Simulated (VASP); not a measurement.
## CdF2 (111), 3 units in VASP

Aim: model CdF2 (111), 3 units by a slab and find how far its highest filled level lies below the vacuum.

Calculated with VASP 6.6.1; PBE; plane waves and PAW (F, Cd).

Most raw output is cut from this account.

### 1. The structure

The cell holds 9 atoms: 6 F and 3 Cd. Its edges and angles: a = 3.811 Å, b = 3.811 Å, c = 25.780 Å, α = 90.0°, β = 90.0°, γ = 120.0°. It derives from CdF2 (fluorite CdF2). Vacuum lies along c.

As a file:

```xyz
9
Lattice="3.8113 0.0000 0.0000 -1.9057 3.3007 0.0000 0.0000 0.0000 25.7798" Properties=species:S:1:pos:R:3
F     1.9057    1.1002    9.0000
F     0.0000    0.0000   10.5560
F     0.0000    2.2005   12.1119
F     1.9057    1.1002   13.6679
F     0.0000    0.0000   15.2238
F     0.0000    2.2005   16.7798
Cd    0.0000    2.2005    9.7780
Cd    0.0000    0.0000   12.8899
Cd    1.9057    1.1002   16.0018
```

### 2. Surface relaxation

All atoms relax at the fixed cell.

File INCAR:

```
SYSTEM = CdF2
PREC = Normal
ENCUT = 400
EDIFF = 1E-05
NELM = 120
ISMEAR = 0
SIGMA = 0.05
LREAL = .FALSE.
ALGO = Fast
GGA = PE
NBANDS = 48
LORBIT = 11
LWAVE = .FALSE.
LCHARG = .FALSE.
KPAR = 4
IBRION = 2
NSW = 40
ISIF = 2
EDIFFG = -0.03
POTIM = 0.4
MAXMIX = 40
IDIPOL = 3
LDIPOL = .TRUE.
DIPOL = 0.5 0.5 0.5
```

File POSCAR:

```
CdF2
1.0
    3.8113055500      0.0000000000      0.0000000000
   -1.9056527800      3.3006874300      0.0000000000
    0.0000000000      0.0000000000     25.7797948773
F Cd
6 3
Direct
    0.6666666700      0.3333333300      0.3491106133
    0.0000000000      0.0000000000      0.4094663680
    0.3333333300      0.6666666700      0.4698221227
    0.6666666700      0.3333333300      0.5301778773
    0.0000000000      0.0000000000      0.5905336320
    0.3333333300      0.6666666700      0.6508893867
    0.3333333300      0.6666666700      0.3792884906
    0.0000000000      0.0000000000      0.5000000000
    0.6666666700      0.3333333300      0.6207115094
```

File KPOINTS:

```
Automatic mesh
0
Gamma
12 12 1
0 0 0
```

PAW data sets: F and Cd (PBE family, release 64).

Started as:

```
$ mpirun -np 4 vasp_std
```

Run time: 2.4 min. Hardware: 4 MPI ranks of Intel Xeon 6975P-C (Granite Rapids), shared host; peak memory 1.3 GiB.

The gap is read on the k-mesh alone, so it is an upper bound where the band edges lie off the mesh. The run keeps the 12 symmetry operations of its start, so it cannot find a distortion of lower symmetry.

The steps of the relaxation:

| step | energy less that of the first step (eV) | largest force (eV/Å) |
| --- | --- | --- |
| 1 | 0.0000 | 0.3028 |
| 2 | -0.0098 | 0.2859 |
| 3 | -0.0323 | 0.2170 |
| 4 | -0.0501 | 0.3781 |
| 5 | -0.0590 | 0.3568 |
| 6 | -0.0791 | 0.2903 |
| 7 | -0.0848 | 0.2796 |
| 8 | -0.0882 | 0.1875 |
| 9 | -0.0950 | 0.1524 |
| 10 | -0.1058 | 0.0645 |
| 11 | -0.1062 | 0.0314 |
| 12 | -0.1062 | 0.0657 |
| 13 | -0.1064 | 0.0114 |

The atoms that moved most (Å):

| atom | dx | dy | dz | length |
| --- | --- | --- | --- | --- |
| F6 | 0.000 | 0.000 | 0.218 | 0.218 |
| F1 | 0.000 | 0.000 | -0.218 | 0.218 |
| Cd7 | 0.000 | 0.000 | -0.153 | 0.153 |
| Cd9 | 0.000 | 0.000 | 0.153 | 0.153 |
| F5 | 0.000 | 0.000 | 0.106 | 0.106 |
| F2 | 0.000 | 0.000 | -0.106 | 0.106 |
| F4 | 0.000 | 0.000 | 0.048 | 0.048 |
| F3 | 0.000 | 0.000 | -0.048 | 0.048 |

Final coordinates:

```xyz
9
Lattice="3.8113 0.0000 0.0000 -1.9057 3.3007 0.0000 0.0000 0.0000 25.7798" Properties=species:S:1:pos:R:3
F     1.9057    1.1002    8.7818
F     0.0000    0.0000   10.4503
F     0.0000    2.2005   12.0634
F     1.9057    1.1002   13.7164
F     0.0000    0.0000   15.3295
F     0.0000    2.2005   16.9980
Cd    0.0000    2.2005    9.6248
Cd    0.0000    0.0000   12.8899
Cd    1.9057    1.1002   16.1550
```

This step gave:

```yaml
electronic_cycles: 108
electrons: 78
free_energy_toten: -32.40 eV
fermi_energy: -5.633 eV
metallic: no
dipole_moment: 0, 0, 0 e·Å
gap_on_the_k_mesh: 3.163 eV
least_direct_gap_on_the_k_mesh: 3.396 eV
```

The run ended after 13 ionic steps, 0.106 eV below its first step, once the forces on the free atoms met EDIFFG = -0.03.

### 3. Vacuum level and density of states

A static run writes the electrostatic potential without exchange and correlation (LVHAR), which is flat in the vacuum and gives the level to count from. The dipole correction cancels the field that unlike faces would set up across the vacuum.

File INCAR:

```
SYSTEM = CdF2
PREC = Normal
ENCUT = 400
EDIFF = 1E-06
NELM = 120
ISMEAR = 0
SIGMA = 0.05
LREAL = .FALSE.
ALGO = Fast
GGA = PE
NBANDS = 61
LORBIT = 11
LWAVE = .FALSE.
LCHARG = .TRUE.
IDIPOL = 3
LDIPOL = .TRUE.
DIPOL = 0.5 0.5 0.5
LVHAR = .TRUE.
LVACPOTAV = .TRUE.
LELF = .TRUE.
NEDOS = 1500
```

File POSCAR:

```
CdF2
1.0
    3.8113055500      0.0000000000      0.0000000000
   -1.9056527800      3.3006874300      0.0000000000
    0.0000000000      0.0000000000     25.7797948773
F Cd
6 3
Direct
    0.6666666700      0.3333333300      0.3406467427
    0.0000000000      0.0000000000      0.4053663452
    0.3333333300      0.6666666700      0.4679418213
    0.6666666700      0.3333333300      0.5320581787
    0.0000000000      0.0000000000      0.5946336548
    0.3333333300      0.6666666700      0.6593532573
    0.3333333300      0.6666666700      0.3733463824
    0.0000000000      0.0000000000      0.5000000000
    0.6666666700      0.3333333300      0.6266536176
```

KPOINTS is that of step 2.

File KPOINTS_OPT:

```
Line mode
14
Line-mode
Reciprocal
  0.00000000   0.00000000   0.00000000 GAMMA
  0.50000000   0.00000000   0.00000000 M

  0.50000000   0.00000000   0.00000000 M
  0.33333333   0.33333333   0.00000000 K

  0.33333333   0.33333333   0.00000000 K
  0.00000000   0.00000000   0.00000000 GAMMA
```

Started as:

```
$ mpirun -np 4 vasp_std
```

It took 67 s on 4 MPI ranks; peak memory 0.91 GiB; 3.9 min of CPU time.

Numbers from this step:

| Quantity | Value |
| --- | --- |
| electronic cycles | 19 |
| Fermi energy | -5.647 eV |
| least gap on mesh and path | 3.163 eV |
| least direct gap on mesh and path | 3.394 eV |
| ionisation potentials of the upper and lower face | 8.408, 8.408 eV |
| electron affinities of the upper and lower face | 5.245, 5.245 eV |

The electronic bands at the labelled points (eV, zero at the valence-band top; v1 is the highest filled band, c1 the lowest empty one):

| point | v4 | v3 | v2 | v1 | c1 | c2 | c3 | c4 |
| --- | --- | --- | --- | --- | --- | --- | --- | --- |
| Γ | -0.24 | -0.24 | -0.23 | -0.23 | 3.16 | 3.94 | 5.36 | 7.75 |
| 0.54 of the way | -0.31 | -0.28 | -0.14 | -0.10 | 4.90 | 5.31 | 6.32 | 8.66 |
| M | -0.26 | -0.18 | -0.06 | 0.00 | 6.70 | 6.73 | 7.25 | 9.22 |
| 0.54 of the way | -0.23 | -0.21 | -0.09 | -0.06 | 6.86 | 6.89 | 7.39 | 9.57 |
| K | -0.26 | -0.13 | -0.12 | -0.12 | 7.05 | 7.05 | 7.51 | 10.23 |
| 0.46 of the way | -0.31 | -0.27 | -0.17 | -0.05 | 5.32 | 5.67 | 6.59 | 8.97 |
| Γ | -0.24 | -0.24 | -0.23 | -0.23 | 3.16 | 3.94 | 5.36 | 7.75 |

Of the projections kept (F, Cd), the largest for each band there; the rest of the weight can lie on other orbitals:

| point | v4 | v3 | v2 | v1 | c1 | c2 | c3 | c4 |
| --- | --- | --- | --- | --- | --- | --- | --- | --- |
| Γ | F 0.76 | F 0.76 | F 0.76 | F 0.76 | Cd 0.73 | Cd 0.65 | Cd 0.58 | F 0.57 |
| M | F 0.80 | F 0.92 | F 0.84 | F 0.87 | Cd 0.61 | Cd 0.62 | Cd 0.65 | F 0.57 |
| K | F 0.93 | F 0.87 | F 0.93 | F 0.93 | Cd 0.63 | Cd 0.63 | Cd 0.64 | F 0.51 |
| Γ | F 0.76 | F 0.76 | F 0.76 | F 0.76 | Cd 0.73 | Cd 0.65 | Cd 0.58 | F 0.57 |

The density of states has structure finer than the step of the table below, so its rows give means over 1 eV, whole bins alone (the curve runs from -12.0 to 11.1 eV). Peaks (eV: height): total -5.0: 34.8, -4.5: 49.0, -1.6: 16.7, -0.4: 33.4; F p -5.0: 3.75, -2.3: 6.29, -1.6: 11.1, -0.4: 25.1; Cd s 6.5: 1.59, 6.7: 1.86, 6.9: 2.01, 7.3: 1.73; Cd p -1.6: 0.482, 9.3: 0.852, 9.9: 1.05, 10.3: 0.877; Cd d -5.0: 27.1, -4.4: 45.4.

Means over bins of 0.086 eV. The density of states by energy, zero at the valence-band top; means over each step; values in states/eV/cell:

| energy (eV) | total | F p | Cd s | Cd p | Cd d |
| --- | --- | --- | --- | --- | --- |
| -7 | 0 | 0 | 0 | 0 | 0 |
| -6 | 0.0142 | 0.00208 | 0 | 0 | 0.0104 |
| -5 | 22.4 | 1.68 | 0.0284 | 0.0215 | 18.8 |
| -4 | 7.51 | 0.140 | 0.00448 | 0.00206 | 6.99 |
| -3 | 4.22 | 2.23 | 0.423 | 0.0148 | 0.382 |
| -2 | 10.0 | 6.30 | 0.153 | 0.276 | 0.782 |
| -1 | 8.81 | 6.13 | 0.0419 | 0.156 | 0.648 |
| 0 | 12.9 | 9.50 | 0.00275 | 0.0131 | 1.30 |
| 1 | 0 | 0 | 0 | 0 | 0 |
| 2 | 0 | 0 | 0 | 0 | 0 |
| 3 | 0.0936 | 0.00603 | 0.0339 | 2.2e-4 | 2.8e-4 |
| 4 | 0.510 | 0.0696 | 0.170 | 0.00610 | 0.00167 |
| 5 | 0.830 | 0.155 | 0.271 | 0.0149 | 0.00337 |
| 6 | 1.84 | 0.405 | 0.642 | 0.0376 | 0.00831 |
| 7 | 2.65 | 0.651 | 1.11 | 0.0354 | 0.0122 |
| 8 | 0.820 | 0.0730 | 0.0593 | 0.0340 | 0.00209 |
| 9 | 3.14 | 0.208 | 0.135 | 0.255 | 0.0102 |
| 10 | 5.97 | 0.451 | 0.257 | 0.674 | 0.0308 |

Zero at the Fermi level. The planar average of the electrostatic potential by height:

| height (Å) | planar average of the electrostatic potential (eV) |
| --- | --- |
| 0.0 | 8.19 |
| 0.5 | 8.19 |
| 1.0 | 8.19 |
| 1.5 | 8.19 |
| 2.0 | 8.19 |
| 2.5 | 8.18 |
| 3.0 | 8.18 |
| 3.5 | 8.18 |
| 4.0 | 8.18 |
| 4.5 | 8.18 |
| 5.0 | 8.18 |
| 5.5 | 8.18 |
| 6.0 | 8.18 |
| 6.5 | 8.18 |
| 7.0 | 8.16 |
| 7.5 | 8.03 |
| 8.0 | 7.27 |
| 8.5 | 2.24 |
| 9.0 | -1.30 |
| 9.5 | 0.886 |
| 10.0 | -0.225 |
| 10.5 | -0.543 |
| 11.0 | 5.50 |
| 11.5 | 5.63 |
| 12.0 | -0.436 |
| 12.5 | -0.341 |
| 13.0 | 0.812 |
| 13.5 | -1.44 |
| 14.0 | 2.06 |
| 14.5 | 6.52 |
| 15.0 | 2.69 |
| 15.5 | -1.43 |
| 16.0 | 0.799 |
| 16.5 | 0.179 |
| 17.0 | -0.733 |
| 17.5 | 5.32 |
| 18.0 | 7.78 |
| 18.5 | 8.11 |
| 19.0 | 8.17 |
| 19.5 | 8.18 |
| 20.0 | 8.18 |
| 20.5 | 8.18 |
| 21.0 | 8.18 |
| 21.5 | 8.18 |
| 22.0 | 8.18 |
| 22.5 | 8.18 |
| 23.0 | 8.19 |
| 23.5 | 8.19 |
| 24.0 | 8.19 |
| 24.5 | 8.19 |
| 25.0 | 8.19 |
| 25.5 | 8.19 |

Density of states in the PAW spheres, an atom over height of the layer and energy from the Fermi level.

Ten even steps from '_' (0.0 states/eV) to '@' (11.0 states/eV), each cell a mean:
```
__________________
__________________
--__::::__::::__--
..__....__....__..
..____..__..____..
..__....__....__..
..__....__....__..
__________________
__________________
__________________
__________________
__________________
________..________
__@@____@@____@@__
__##____==____##__
__--____--____--__
__________________
__________________
__________________
__________________
__________________
__________________
```
Columns: height of the layer (Å) from 8.8 to 17 (not evenly spaced); rows upwards: energy from the Fermi level (eV) from -7.9 to 0.5.

Valence density in the ca plane at fractional y = 0.000, with atoms of F and Cd within 0.2 Å of it. It is the smooth field of the valence electrons, not physical close to the nuclei.

Ten steps, logarithmic in the rise over the least value, from '0' (0 e/Å³) to '9' (11 e/Å³), each cell a mean:
```
00000000000000000000001379852368985225897310
00000000000000000000001245531236653113554210
00000000000000000000011122210112321111222111
00000000000000000000112211000111111100011221
00000000000000000001122221001111111110012222
00000000000000000001122221001111111100012222
00000000000000000000111111100111211100111111
00000000000000000000001133321124542112332110
00000000000000000000001367742257874224775210
00000000000000000000001489962368986336997410
```
Columns run along c (16.0 Å, from fractional 0.05 to 0.67 of the cell), rows up along a (3.8 Å). Atoms in or near the plane, at fractional coordinates: F at (0.41, 0.00), F at (0.59, 0.00), Cd at (0.50, 0.00).

Electrostatic potential energy in the ca plane at fractional y = 0.000, with atoms of F and Cd within 0.2 Å of it. With pseudopotentials it is smooth inside the atoms' cores, unlike the true potential.

Values in eV, 6 rows by 16 columns, each cell a mean:
```
  3   3   3   3   3   2   2   2  -3 -16  -4 -15 -12  -6 -14   1
  3   3   3   3   3   3   2   1  -2   0   0  -7  -4   1  -1  -1
  3   3   3   3   3   3   2   0  -6  -1   1   0   1   1  -4  -4
  3   3   3   3   3   3   2   0  -5  -1   1  -1   0   1  -3  -3
  3   3   3   3   3   3   2   1  -1  -3  -1 -11  -7   0  -3   0
  3   3   3   3   3   2   2   2  -4 -20  -5 -15 -13  -8 -18   1
```
Columns run along c (16.0 Å, from fractional 0.05 to 0.67 of the cell; values clipped at the 3rd and 97th percentile), rows up along a (3.8 Å). Atoms in or near the plane, at fractional coordinates: F at (0.41, 0.00), F at (0.59, 0.00), Cd at (0.50, 0.00).

ELF in the ca plane at fractional y = 0.000, with atoms of F and Cd within 0.2 Å of it. It is the smooth field of the valence electrons, not physical close to the nuclei.

Ten even steps from '0' (0.00) to '9' (0.81), each cell a mean:
```
00000000000000000000002699994120002139989720
00000000000000000000000279972022122116997300
00000000000000000153100013310001211001331000
00000000000000000001110000000110001100000101
00000000000000000212211111001331013310011111
00000000000000000001110110000221002210001101
00000000000000000021100001100110000000110001
00000000000000000000000137741012221003774100
00000000000000000000001499983121012128999510
00000000000000000000004697895120002139879851
```
Columns run along c (16.0 Å, from fractional 0.05 to 0.67 of the cell), rows up along a (3.8 Å). Atoms in or near the plane, at fractional coordinates: F at (0.41, 0.00), F at (0.59, 0.00), Cd at (0.50, 0.00).

The map of layer states is cut here 0.5 eV above the Fermi level, so it leaves out the states above that.

The program warns that it found no field-free vacuum at its default tolerance, so these levels carry more doubt.

### 4. The slab in a field, field -0.1

A field across the slab, with the atoms held, gives the electronic response: the dipole changes linearly with the field, and the energy has a linear term from the slab's own dipole and a quadratic one from its polarisability.

File INCAR:

```
SYSTEM = CdF2
PREC = Normal
ENCUT = 400
EDIFF = 1E-06
NELM = 120
ISMEAR = 0
SIGMA = 0.05
LREAL = .FALSE.
ALGO = Fast
GGA = PE
NBANDS = 48
LORBIT = 11
LWAVE = .FALSE.
LCHARG = .FALSE.
KPAR = 4
IDIPOL = 3
LDIPOL = .TRUE.
DIPOL = 0.5 0.5 0.5
EFIELD = -0.1
LVHAR = .TRUE.
```

POSCAR is that of step 3.

KPOINTS is that of step 3.

Started as:

```
$ mpirun -np 4 vasp_std
```

Elapsed: 27 s, on 4 MPI ranks; peak memory 1.2 GiB.

Numbers from this step:

| Quantity | Value |
| --- | --- |
| electronic cycles | 20 |
| Fermi energy | -5.561 eV |
| dipole moment | 0, 0, -0.04385 e·Å |
| gap on the k-mesh | 3.068 eV |
| least direct gap on the k-mesh | 3.261 eV |

The planar average of the electrostatic potential oscillates, so the rows of the table below give means over windows of 1 Å about each position, cut where the curve ends. Its maxima inside the range that stand out by 2 % of the span (Å: eV): 7.1: 7.80, 9.5: 0.696, 11.3: 6.40, 13.0: 0.740, 14.5: 6.52, 16.3: 0.934, 25.4: 9.03. Its minima: 0.4: 7.17, 9.0: -1.52, 10.2: -1.62, 12.3: -1.56, 13.5: -1.52, 15.6: -1.42, 16.8: -1.26.

Zero at the Fermi level. The planar average of the electrostatic potential by height; means over each step:

| height (Å) | planar average of the electrostatic potential (eV) |
| --- | --- |
| 0 | 7.45 |
| 1 | 7.23 |
| 2 | 7.33 |
| 3 | 7.43 |
| 4 | 7.53 |
| 5 | 7.63 |
| 6 | 7.72 |
| 7 | 7.78 |
| 8 | 6.26 |
| 9 | -0.345 |
| 10 | -0.382 |
| 11 | 4.13 |
| 12 | 0.628 |
| 13 | 0.103 |
| 14 | 2.27 |
| 15 | 2.67 |
| 16 | 0.215 |
| 17 | 0.630 |
| 18 | 7.60 |
| 19 | 8.37 |
| 20 | 8.49 |
| 21 | 8.59 |
| 22 | 8.69 |
| 23 | 8.80 |
| 24 | 8.90 |
| 25 | 8.99 |

Force by atom:

| atom | x (eV/Å) | y (eV/Å) | z (eV/Å) | size |
| --- | --- | --- | --- | --- |
| F1 | 0.0000 | 0.0000 | -0.0411 | 0.0411 |
| F2 | 0.0000 | 0.0000 | -0.0550 | 0.0550 |
| F3 | 0.0000 | 0.0000 | -0.0400 | 0.0400 |
| F4 | 0.0000 | 0.0000 | -0.0471 | 0.0471 |
| F5 | 0.0000 | 0.0000 | -0.0307 | 0.0307 |
| F6 | 0.0000 | 0.0000 | -0.0355 | 0.0355 |
| Cd7 | 0.0000 | 0.0000 | 0.0819 | 0.0819 |
| Cd8 | 0.0000 | 0.0000 | 0.0870 | 0.0870 |
| Cd9 | 0.0000 | 0.0000 | 0.0805 | 0.0805 |

VASP counts the dipole in electrons times Å, so a positive number points the physical dipole along −c. A positive EFIELD is likewise a physical field along −c.

Energy at zero smearing: -32.39842 eV.

### 5. The slab in a field, field 0.1

INCAR, as its differences from that of step 4:

```diff
@@ -18,3 +18,3 @@
 DIPOL = 0.5 0.5 0.5
-EFIELD = -0.1
+EFIELD = 0.1
 LVHAR = .TRUE.
```

POSCAR is that of step 4.

KPOINTS is that of step 4.

Started as:

```
$ mpirun -np 4 vasp_std
```

Run time: 26 s. Hardware: 4 MPI ranks; peak memory 1.2 GiB; 90 s of CPU time.

This step gave:

```yaml
fermi_energy: -5.540 eV
dipole_moment: 0, 0, 0.04384 e·Å
```

The planar average of the electrostatic potential oscillates, so the rows of the table below give means over windows of 1 Å about each position, cut where the curve ends. Its maxima inside the range that stand out by 2 % of the span (Å: eV): 0.4: 9.01, 9.5: 0.913, 11.3: 6.50, 12.8: 0.719, 14.5: 6.38, 16.3: 0.674, 18.7: 7.78. Its minima: 9.0: -1.28, 10.2: -1.44, 12.3: -1.54, 13.5: -1.58, 15.6: -1.64, 16.8: -1.54, 25.4: 7.15.

Zero at the Fermi level. Table of planar average of the electrostatic potential by height; means over each step:

| height (Å) | planar average of the electrostatic potential (eV) |
| --- | --- |
| 0 | 8.73 |
| 1 | 8.95 |
| 2 | 8.85 |
| 3 | 8.75 |
| 4 | 8.65 |
| 5 | 8.55 |
| 6 | 8.45 |
| 7 | 8.31 |
| 8 | 6.62 |
| 9 | -0.0973 |
| 10 | -0.191 |
| 11 | 4.25 |
| 12 | 0.663 |
| 13 | 0.0754 |
| 14 | 2.17 |
| 15 | 2.49 |
| 16 | -0.0305 |
| 17 | 0.324 |
| 18 | 7.17 |
| 19 | 7.76 |
| 20 | 7.68 |
| 21 | 7.58 |
| 22 | 7.48 |
| 23 | 7.38 |
| 24 | 7.28 |
| 25 | 7.19 |

Force by atom:

| atom | x (eV/Å) | y (eV/Å) | z (eV/Å) | size |
| --- | --- | --- | --- | --- |
| F1 | 0.0000 | 0.0000 | 0.0355 | 0.0355 |
| F2 | 0.0000 | 0.0000 | 0.0307 | 0.0307 |
| F3 | 0.0000 | 0.0000 | 0.0472 | 0.0472 |
| F4 | 0.0000 | 0.0000 | 0.0400 | 0.0400 |
| F5 | 0.0000 | 0.0000 | 0.0550 | 0.0550 |
| F6 | 0.0000 | 0.0000 | 0.0411 | 0.0411 |
| Cd7 | 0.0000 | 0.0000 | -0.0805 | 0.0805 |
| Cd8 | 0.0000 | 0.0000 | -0.0870 | 0.0870 |
| Cd9 | 0.0000 | 0.0000 | -0.0819 | 0.0819 |

Energy at zero smearing: -32.39842 eV.

### 6. Derived quantities

This step: slab, PBE; plane waves and PAW (VASP 6.6.1).

Derived from the runs above.

This step gave:

* polarisability per area of the slab or monolayer: 0.5019 Å
* ionisation potential at the upper face: 8.408 eV

VASP counts both for electrons: a positive EFIELD is a field along -c, and a positive dipole, in electrons times A, points along -c. Field, by row:

| EFIELD (eV/Å) | dipole along z (e Å) | energy change (eV) |
| --- | --- | --- |
| -0.1 | -0.04385 | -0.002202 |
| 0 | 0 | 0 |
| 0.1 | 0.04384 | -0.002202 |

The polarisability is the slope of the dipole against the field, as a volume for each unit of area.

### 7. What came out

* ionisation potential of the clean slab: 8.41 eV
* polarisability per area of the slab or monolayer: 0.502 Å

In words: The ionisation potential is 8.41 eV at both faces. The atom that ends on top (F) moved outwards by 0.22 Å, counted from the mean of all atoms. The program warned about the flatness of the vacuum, which adds doubt to these levels. Semilocal band edges put the ionisation potential too low and the gap too small. The cell in the plane was kept as given and was not relaxed here. The slab has a gap, so the level below the vacuum is counted from the highest filled level.

[Lines on the potential files, build, host, timing and source positions are cut from VASP's logs without a mark.]

[Logs are printed without paths, hosts, clocks, repeated set-up lines and the standing remarks that a program may print on its own settings, such as how far it seeks lower states.]

[Hosts, paths, dates, database ids (printed as entryN), source tags and the programs' standing remarks are cut or masked in the printed files.]

[Runs that stopped without an error message from VASP are left out.]

[In band tables of VASP the shares of atoms and orbitals are scaled to a sum of 1 inside the atoms' spheres.]
